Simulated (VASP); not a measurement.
ZnSe (zinc blende): the LDA highest Γ mode (no LO-TO splitting) against the volume, with the cell scaled uniformly; LDA's own equilibrium is at 21.630 Å³/atom. VASP (PAW), 400 eV cut-off, 10×10×10 Γ-centred mesh, Gaussian smearing of 0.010 eV, potentials Zn Se.  These are the first row's settings; the mesh is finer where the gap is small. Fit ln ω as a straight line in ln V.

| V (Å³/atom) | ln(ω/cm⁻¹) |
|---|---|
| 19.683 | 5.5440 |
| 20.332 | 5.4882 |
| 20.981 | 5.4428 |
| 21.63 | 5.3870 |
| 22.279 | 5.3389 |
| 22.928 | 5.2891 |

Task: Fit the rows as the text says and predict the value at 19.034.

Result: The slope is -1.66, a mode Grüneisen parameter of 1.66. The line misses the rows by up to 0.0045 and gives 5.6004 at 19.034. The run gave 5.5981, -0.0023 from the line. That is within the rows' own uneven scatter, so it shows no real curvature.

The compound is ZnSe in the zinc blende structure.
